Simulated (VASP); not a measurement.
## Cd3SbP with LDA: from relaxation to properties

Aim: relax Cd3SbP, then compute properties on the relaxed cell. The steps: rough relaxation of the start cell, relaxing cell and atoms (LDA), second relaxation, density, ELF and potential (LDA), band structure (LDA), density of states (LDA), bands along the symmetry lines (LDA + SOC) and total and projected DOS (LDA), changed input. The cell is invented: it takes the structure of a Materials Project entry for Ca3SbP (space group 221 there), with some of its atoms replaced by other elements, volume scaled by an estimate. It may not be a known or stable phase.

Program: VASP 6.6.1. Level of theory: LDA; plane waves and PAW (Sb, Cd, P), in the first sound run; inputs show where later runs differ. Results are calculated unless marked as measured.

Report form: the programs' logs are mostly left out.

## 1. Set-up

Before any relaxation, the start is as follows. The structure is cubic, space group Pm-3m (No. 221). The conventional cell has a = 5.383 Å, b = 5.383 Å, c = 5.383 Å, α = 90.00°, β = 90.00°, γ = 90.00°. Nearest to Sb lie 12 Cd at 3.81 Å. Nearest to Cd lie 2 P at 2.69 Å. P has 6 Cd at 2.69 Å nearest. It derives from Ca3SbP. it takes the structure of a Materials Project entry for Ca3SbP (space group 221 there), with some of its atoms replaced by other elements, volume scaled by an estimate. Farther neighbours are not listed.

## 2. Rough relaxation of the start cell

The start is only an estimate, so a cheap relaxation brings it near a minimum before any careful run. LDA, the lowest rung, knows the local density alone.

Input file INCAR:

```
SYSTEM = Cd3SbP
PREC = Normal
ENCUT = 400
EDIFF = 1E-05
NELM = 60
ISMEAR = 0
SIGMA = 0.05
LREAL = .FALSE.
ALGO = Fast
GGA = CA
NBANDS = 29
LORBIT = 11
LWAVE = .FALSE.
LCHARG = .FALSE.
KPAR = 2
IBRION = 2
NSW = 40
ISIF = 3
EDIFFG = -0.04
```

Input file POSCAR:

```
Cd3SbP
1.0
    5.3827050000      0.0000000000      0.0000000000
    0.0000000000      5.3827050000      0.0000000000
    0.0000000000      0.0000000000      5.3827050000
Sb Cd P
1 3 1
Direct
    0.0000000000      0.0000000000      0.0000000000
    0.0000000000      0.5000000000      0.5000000000
    0.5000000000      0.0000000000      0.5000000000
    0.5000000000      0.5000000000      0.0000000000
    0.5000000000      0.5000000000      0.5000000000
```

Input file KPOINTS:

```
Automatic mesh
0
Gamma
3 3 3
0 0 0
```

PAW data sets: Sb, Cd and P (LDA family, release 64).

Launch:

```console
mpirun -np 2 vasp_std
```

Wall time 7 s (2 MPI ranks of Intel Xeon Platinum 8488C (Sapphire Rapids), shared host); peak memory 0.28 GiB; 13 s of CPU time.

The k-mesh is coarse for a metal. This relaxation is a rough one on cheap settings, only to bring the start near its minimum. After so large a change of volume the plane waves of the start cell no longer fit, so the final stress carries a basis-set error. The run keeps the 48 symmetry operations of its start, so it cannot find a distortion of lower symmetry.

Step by step:

| step | energy less that of the first step (eV) | largest force (eV/Å) | pressure (GPa) | volume (Å³) |
| --- | --- | --- | --- | --- |
| 1 | 0.0000 | 0.0000 | -7.87 | 155.96 |
| 2 | -1.0062 | 0.0000 | -0.87 | 123.85 |
| 3 | -1.0106 | 0.0000 | 0.19 | 121.72 |

| conventional cell, symmetrised | before | after | change |
| --- | --- | --- | --- |
| a (Å) | 5.383 | 4.956 | -7.9 % |
| b (Å) | 5.383 | 4.956 | -7.9 % |
| c (Å) | 5.383 | 4.956 | -7.9 % |
| volume (Å³/atom) | 31.19 | 24.34 | -21.9 % |

Final coordinates:

```
Sb Cd P
1.0
     4.95595    0.00000    0.00000
     0.00000    4.95595    0.00000
     0.00000    0.00000    4.95595
Sb Cd P
1 3 1
Cartesian
  0.0000 0.0000 0.0000
  0.0000 2.4780 2.4780
  2.4780 0.0000 2.4780
  2.4780 2.4780 0.0000
  2.4780 2.4780 2.4780
```

Numbers from this step:

- electrons: 46
- bands: 29
- irreducible k-points: 4
- symmetry operations: 48
- free energy (TOTEN): -13.68 eV
- energy at zero smearing: -13.67 eV
- Fermi energy: 3.462 eV
- pressure: 0.1891 GPa
- metallic: yes
- SCF cycles over all ionic steps: 29

It ends with forces that vanish by symmetry and a pressure of 0.19 GPa.

## 3. Relaxing cell and atoms (LDA)

Properties are meant for the cell that this level of theory prefers, so cell and atoms are relaxed first (ISIF = 3) until forces and stress are small; EDIFFG sets the threshold.

Input file INCAR:

```
SYSTEM = Cd3SbP
PREC = Accurate
ENCUT = 400
EDIFF = 1E-06
NELM = 100
ISMEAR = 0
SIGMA = 0.05
LREAL = .FALSE.
ALGO = Normal
GGA = CA
NBANDS = 29
LORBIT = 11
LWAVE = .FALSE.
LCHARG = .FALSE.
KPAR = 2
IBRION = 2
NSW = 60
ISIF = 3
EDIFFG = -0.01
```

Edit POSCAR of step 2 so:

```diff
@@ -2,5 +2,5 @@
 1.0
-    5.3827050000      0.0000000000      0.0000000000
-    0.0000000000      5.3827050000      0.0000000000
-    0.0000000000      0.0000000000      5.3827050000
+    4.9559452134      0.0000000000      0.0000000000
+    0.0000000000      4.9559452134      0.0000000000
+    0.0000000000      0.0000000000      4.9559452134
 Sb Cd P
```

Input file KPOINTS:

```
Automatic mesh
0
Gamma
6 6 6
0 0 0
```

Launch:

```console
mpirun -np 2 vasp_std
```

Elapsed: 23 s, on 2 MPI ranks; peak memory 0.35 GiB.

Relaxation path:

| step | energy less that of the first step (eV) | largest force (eV/Å) | pressure (GPa) | volume (Å³) |
| --- | --- | --- | --- | --- |
| 1 | 0.0000 | 0.0000 | -0.63 | 121.72 |
| 2 | -0.0022 | 0.0000 | 0.22 | 120.05 |
| 3 | -0.0025 | 0.0000 | -0.01 | 120.46 |

| conventional cell, symmetrised | before | after | change |
| --- | --- | --- | --- |
| a (Å) | 4.956 | 4.939 | -0.3 % |
| b (Å) | 4.956 | 4.939 | -0.3 % |
| c (Å) | 4.956 | 4.939 | -0.3 % |
| volume (Å³/atom) | 24.34 | 24.09 | -1.0 % |

The relaxed structure:

```xyz
5
Lattice="4.9387 0.0000 0.0000 0.0000 4.9387 0.0000 0.0000 0.0000 4.9387" Properties=species:S:1:pos:R:3 pbc="T T T"
Sb    0.0000    0.0000    0.0000
Cd    0.0000    2.4694    2.4694
Cd    2.4694    0.0000    2.4694
Cd    2.4694    2.4694    0.0000
P     2.4694    2.4694    2.4694
```

Numbers from this step:

| Property | Result |
| --- | --- |
| irreducible k-points | 20 |
| free energy (TOTEN) | -13.53 eV |
| energy at zero smearing | -13.53 eV |
| Fermi energy | 3.619 eV |
| pressure | -0.01499 GPa |
| SCF cycles over all ionic steps | 27 |

It ends with forces that vanish by symmetry and a pressure of -0.01 GPa.

## 4. Second relaxation

A relaxation keeps the plane waves of the cell it began with, so it is repeated from the new cell, on a basis made for it.

INCAR is that of step 3.

Edit POSCAR of step 3 so:

```diff
@@ -2,5 +2,5 @@
 1.0
-    4.9559452134      0.0000000000      0.0000000000
-    0.0000000000      4.9559452134      0.0000000000
-    0.0000000000      0.0000000000      4.9559452134
+    4.9387338245      0.0000000000      0.0000000000
+    0.0000000000      4.9387338245      0.0000000000
+    0.0000000000      0.0000000000      4.9387338245
 Sb Cd P
```

KPOINTS is that of step 3.

Launch:

```console
mpirun -np 2 vasp_std
```

The job ended after 11 s (2 MPI ranks; peak memory 0.35 GiB).

Little changed from the start: no atom moved by 0.005 Å and no cell edge by 0.1 %.

Numbers from this step:

| Property | Result |
| --- | --- |
| pressure | -0.009697 GPa |
| SCF cycles over all ionic steps | 14 |

It ends with forces that vanish by symmetry and a pressure of -0.01 GPa. The volume moved by under 0.01 %: the run met its threshold at the first step.

## 5. Density, ELF and potential (LDA)

A single point on the relaxed cell gives a clean self-consistent state, with density, ELF and potential written out.

Edit INCAR of step 4 so:

```diff
@@ -13,7 +13,5 @@
 LWAVE = .FALSE.
-LCHARG = .FALSE.
-KPAR = 2
-IBRION = 2
-NSW = 60
-ISIF = 3
-EDIFFG = -0.01
+LCHARG = .TRUE.
+ISIF = 2
+LELF = .TRUE.
+LVHAR = .TRUE.
```

POSCAR is that of step 4.

KPOINTS is that of step 4.

Launch:

```console
mpirun -np 2 vasp_std
```

It took 12 s on 2 MPI ranks; peak memory 0.3 GiB; 22 s of CPU time.

Numbers from this step:

```yaml
scf_cycles: 13
bands: 30
pressure: -0.02258 GPa
```

Valence electrons inside each PAW sphere by angular momentum. Sphere charges, by row:

| atom | s (e) | p (e) | d (e) | tot (e) |
| --- | --- | --- | --- | --- |
| Sb1 | 1.199 | 1.17 | 0.011 | 2.38 |
| Cd2 | 0.525 | 0.281 | 9.517 | 10.32 |
| Cd3 | 0.525 | 0.281 | 9.517 | 10.32 |
| Cd4 | 0.525 | 0.281 | 9.517 | 10.32 |
| P5 | 1.064 | 1.497 | 0 | 2.561 |

Electrostatic potential energy in the ac plane at fractional y = 0.500, with atoms of Cd and P within 0.2 Å of it. With pseudopotentials it is smooth inside the atoms' cores, unlike the true potential.

Ten even steps from '0' (-67 eV) to '9' (4 eV), each cell a mean:
```
99998777778999
99998777789999
99999888899999
89999988899998
78899866789987
77788510278877
77788300068877
77788400168877
77899743589877
88999988899988
99999988899999
99999877789999
99998777789999
99998777778999
```
Columns run along a (4.9 Å; values clipped at the 3rd and 97th percentile), rows up along c (4.9 Å). Atoms in or near the plane, at fractional coordinates: Cd at (0.00, 0.50), Cd at (0.50, 0.00), P at (0.50, 0.50).

ELF in the ac plane at fractional y = 0.500, with atoms of Cd and P within 0.2 Å of it. It is the smooth field of the valence electrons, not physical close to the nuclei.

Ten even steps from '_' (0.01) to '@' (0.81), each cell a mean:
```
........--::______--::......
........::--::..::::::......
........::::------::........
::::..::--++******==::..::::
----::--**@@@@@@@@%%==::::--
__..::--%%@@%%##%%@@**--::__
____::--@@@@++--##@@**--..__
____::--%%@@**++%%@@**--::__
..::::--##@@@@@@@@@@++::--::
--::::::++##%%@@%%**--::::--
::......::----------::......
........::::::::::::........
........::::____..--::......
......::--..______--::......
```
Columns run along a (4.9 Å), rows up along c (4.9 Å). Atoms in or near the plane, at fractional coordinates: Cd at (0.00, 0.50), Cd at (0.50, 0.00), P at (0.50, 0.50).

Valence density in the ac plane at fractional y = 0.500, with atoms of Cd and P within 0.2 Å of it. It is the smooth field of the valence electrons, not physical close to the nuclei.

Ten even steps from '0' (0.0 e/Å³) to '9' (8.3 e/Å³), each cell a mean:
```
00000268410000
00000123200000
00000000000000
00000000000000
11000000000001
63100000000024
95100000000038
84100000000026
32000000000012
00000000000000
00000000000000
00000011100000
00000245310000
00000389610000
```
Columns run along a (4.9 Å), rows up along c (4.9 Å). Atoms in or near the plane, at fractional coordinates: Cd at (0.00, 0.50), Cd at (0.50, 0.00), P at (0.50, 0.50).

In this run the pressure is -0.02 GPa, small enough to go on.

## 6. Band structure (LDA)

Levels along the symmetry lines show where the bands peak and cross; KPOINTS_OPT computes them in the converged potential.

Input file INCAR:

```
SYSTEM = Cd3SbP
PREC = Accurate
ENCUT = 400
EDIFF = 1E-06
NELM = 100
ISMEAR = 0
SIGMA = 0.05
LREAL = .FALSE.
ALGO = Normal
GGA = CA
NBANDS = 38
LORBIT = 11
LWAVE = .FALSE.
LCHARG = .FALSE.
KPAR = 2
```

POSCAR is that of step 5.

KPOINTS is that of step 5.

Input file KPOINTS_OPT:

```
Line mode
16
Line-mode
Reciprocal
  0.00000000   0.00000000   0.00000000 GAMMA
  0.00000000   0.50000000   0.00000000 X

  0.00000000   0.50000000   0.00000000 X
  0.50000000   0.50000000   0.00000000 M

  0.50000000   0.50000000   0.00000000 M
  0.00000000   0.00000000   0.00000000 GAMMA

  0.00000000   0.00000000   0.00000000 GAMMA
  0.50000000   0.50000000   0.50000000 R

  0.50000000   0.50000000   0.50000000 R
  0.00000000   0.50000000   0.00000000 X

  0.50000000   0.50000000   0.00000000 M
  0.50000000   0.50000000   0.50000000 R
```

Launch:

```console
mpirun -np 2 vasp_std
```

The job ended after 47 s (2 MPI ranks; peak memory 0.43 GiB; 92 s of CPU time).

Spin-orbit coupling is off here; with elements this heavy it splits and shifts levels by tenths of an eV or more.

Numbers from this step:

| Quantity | Value |
| --- | --- |
| bands | 38 |
| pressure | -0.01796 GPa |

Electronic bands along the path, in eV, zero at the Fermi level; # counts the bands kept:

| point | #17 | #18 | #19 | #20 | #21 | #22 | #23 | #24 |
| --- | --- | --- | --- | --- | --- | --- | --- | --- |
| Γ | -4.11 | -0.96 | -0.96 | -0.16 | -0.16 | -0.16 | 0.20 | 5.17 |
| 0.53 of the way | -3.73 | -2.06 | -0.75 | -0.28 | -0.28 | 1.31 | 2.49 | 3.39 |
| X | -3.36 | -2.72 | -0.52 | -0.51 | -0.51 | 2.51 | 3.56 | 4.12 |
| 0.53 of the way | -3.07 | -1.50 | -0.58 | -0.12 | 0.47 | 2.05 | 2.57 | 3.13 |
| M | -2.80 | -1.01 | 0.00 | 0.00 | 0.36 | 0.69 | 2.46 | 2.46 |
| 0.53 of the way | -3.53 | -1.86 | -0.23 | -0.18 | 0.28 | 1.43 | 1.77 | 3.46 |
| Γ | -4.11 | -0.96 | -0.96 | -0.16 | -0.16 | -0.16 | 0.20 | 5.17 |
| 0.53 of the way | -4.40 | -1.11 | -1.11 | -0.14 | 1.62 | 1.62 | 1.86 | 3.65 |
| R | -4.23 | -2.79 | -2.79 | -2.79 | 4.60 | 4.60 | 4.60 | 5.09 |
| 0.53 of the way | -3.90 | -1.81 | -0.70 | 0.11 | 1.20 | 1.26 | 2.07 | 4.17 |
| X | -3.36 | -2.72 | -0.52 | -0.51 | -0.51 | 2.51 | 3.56 | 4.12 |
| jump to M | -2.80 | -1.01 | 0.00 | 0.00 | 0.36 | 0.69 | 2.46 | 2.46 |
| 0.47 of the way | -3.76 | -1.68 | -1.33 | -1.33 | 1.13 | 3.21 | 3.43 | 3.43 |
| R | -4.23 | -2.79 | -2.79 | -2.79 | 4.60 | 4.60 | 4.60 | 5.09 |

Of the projections kept (Sb, Cd, P), the largest for each band there; the rest of the weight can lie on other orbitals:

| point | #17 | #18 | #19 | #20 | #21 | #22 | #23 | #24 |
| --- | --- | --- | --- | --- | --- | --- | --- | --- |
| Γ | P 0.58 | Cd 0.99 | Cd 0.99 | Sb 0.68 | Sb 0.68 | Sb 0.68 | Cd 0.47 | Cd 1.00 |
| X | P 0.58 | Cd 0.49 | Cd 1.00 | Sb 0.74 | Sb 0.74 | Cd 0.87 | Sb 0.48 | P 0.55 |
| M | P 0.57 | Cd 0.82 | Sb 0.46 | Sb 0.46 | Sb 0.88 | Cd 0.65 | Cd 0.92 | Cd 0.92 |
| Γ | P 0.58 | Cd 0.99 | Cd 0.99 | Sb 0.68 | Sb 0.68 | Sb 0.68 | Cd 0.47 | Cd 1.00 |
| R | Cd 0.80 | Sb 0.59 | Sb 0.59 | Sb 0.59 | P 0.57 | P 0.57 | P 0.57 | Sb 0.68 |
| X | P 0.58 | Cd 0.49 | Cd 1.00 | Sb 0.74 | Sb 0.74 | Cd 0.87 | Sb 0.48 | P 0.55 |

There is no gap at this level.

## 7. Density of states (LDA)

A density of states needs more k-points than a total energy; ISMEAR = -5 takes tetrahedra, and LORBIT projects the states on the PAW spheres. The mesh is finer than in the run before.

Edit INCAR of step 6 so:

```diff
@@ -5,3 +5,3 @@
 NELM = 100
-ISMEAR = 0
+ISMEAR = -5
 SIGMA = 0.05
@@ -15 +15,2 @@
 KPAR = 2
+NEDOS = 2001
```

POSCAR is that of step 6.

Input file KPOINTS:

```
Automatic mesh
0
Gamma
8 8 8
0 0 0
```

Launch:

```console
mpirun -np 2 vasp_std
```

Elapsed: 26 s, on 2 MPI ranks; peak memory 0.41 GiB; 50 s of CPU time.

With tetrahedra the forces and stress of a metal are not exact derivatives of the energy.

This step gave:

| Item | Value |
| --- | --- |
| SCF cycles | 15 |
| irreducible k-points | 35 |
| free energy (TOTEN) | -13.58 eV |
| Fermi energy | 3.574 eV |
| pressure | 0.04606 GPa |
| DOS at the Fermi level | 4.365 states/eV/cell |

The density of states has structure finer than the step of the table below, so its rows give means over 1 eV, whole bins alone (the curve runs from -12.0 to 6.13 eV). Peaks (eV: height): total -9.1: 27.0, -8.7: 41.7, -8.5: 56.7; Cd s -4.7: 1.32, -4.1: 0.459, -0.5: 0.409, 0.5: 0.501; P p -9.5: 0.388, -4.7: 0.671, -3.7: 0.656, -0.5: 0.355; Sb p -1.3: 0.471, -0.5: 0.718, -0.2: 1.31, 5.0: 0.319; Cd p 3.3: 0.696, 3.8: 0.691, 5.0: 0.539, 5.9: 0.779.

States under -12.0 eV and over 6.1 eV are left out. Density of states against energy, zero at the Fermi level; means over each step; 7 of 8 lines; values in states/eV/cell:

| energy (eV) | total | Cd s | P p | Sb p | Cd p | Cd d | Sb s |
| --- | --- | --- | --- | --- | --- | --- | --- |
| -11 | 0.0625 | 0.00110 | 2.1e-4 | 0 | 0.00387 | 0.00668 | 0 |
| -10 | 0.951 | 0.0174 | 0.0478 | 0 | 0.00132 | 0.762 | 8.1e-5 |
| -9 | 21.9 | 0.0725 | 0.128 | 0.00786 | 0.0357 | 19.1 | 0.486 |
| -8 | 8.81 | 0.0490 | 0.0182 | 0.00764 | 0.0403 | 7.33 | 0.432 |
| -7 | 0.495 | 0.00803 | 0.00657 | 0.00118 | 0.00902 | 0.219 | 0.107 |
| -6 | 0.00223 | 4.5e-5 | 1.8e-5 | 0 | 1.5e-5 | 0.00102 | 4.8e-4 |
| -5 | 2.49 | 0.506 | 0.256 | 0.0730 | 0.0802 | 0.276 | 0.0679 |
| -4 | 2.81 | 0.381 | 0.501 | 0.0391 | 0.211 | 0.220 | 0.0910 |
| -3 | 0.744 | 0.0434 | 0.185 | 0.00656 | 0.0873 | 0.0582 | 9.3e-4 |
| -2 | 1.17 | 0.0765 | 0.0454 | 0.164 | 0.0737 | 0.0629 | 0.00596 |
| -1 | 2.60 | 0.189 | 0.162 | 0.401 | 0.153 | 0.135 | 0.0108 |
| 0 | 3.40 | 0.391 | 0.207 | 0.636 | 0.150 | 0.132 | 0.00687 |
| 1 | 1.02 | 0.223 | 0.0665 | 0.0648 | 0.0832 | 0.0246 | 0.00710 |
| 2 | 2.34 | 0.274 | 0.123 | 0.133 | 0.287 | 0.0733 | 0.0627 |
| 3 | 2.54 | 0.152 | 0.155 | 0.139 | 0.361 | 0.104 | 0.0298 |
| 4 | 3.08 | 0.167 | 0.122 | 0.236 | 0.495 | 0.101 | 0.0202 |
| 5 | 2.98 | 0.172 | 0.170 | 0.277 | 0.457 | 0.112 | 0.0191 |

The finer mesh and the other smearing move the Fermi level by -0.04 eV from the 6×6×6 run, a small shift, which tests the Fermi level alone. Of the states within 0.3 eV of the Fermi level, the largest shares in the PAW spheres are Sb p 21 %, Cd s 10 % and P p 6 %. The rest lies in smaller channels or between the spheres.

(Part 1 of 2 ends here.)

[Lines on the potential files, build, host, timing and source positions are cut from VASP's logs without a mark.]

[Logs are printed without paths, hosts, clocks, repeated set-up lines and the standing remarks that a program may print on its own settings, such as how far it seeks lower states.]

[Hosts, paths, dates, database ids (printed as entryN), source tags and the programs' standing remarks are cut or masked in the printed files.]

[A measured line is paired with the nearest computed mode of its activity, which favours agreement.]

[In band tables of VASP the shares of atoms and orbitals are scaled to a sum of 1 inside the atoms' spheres.]
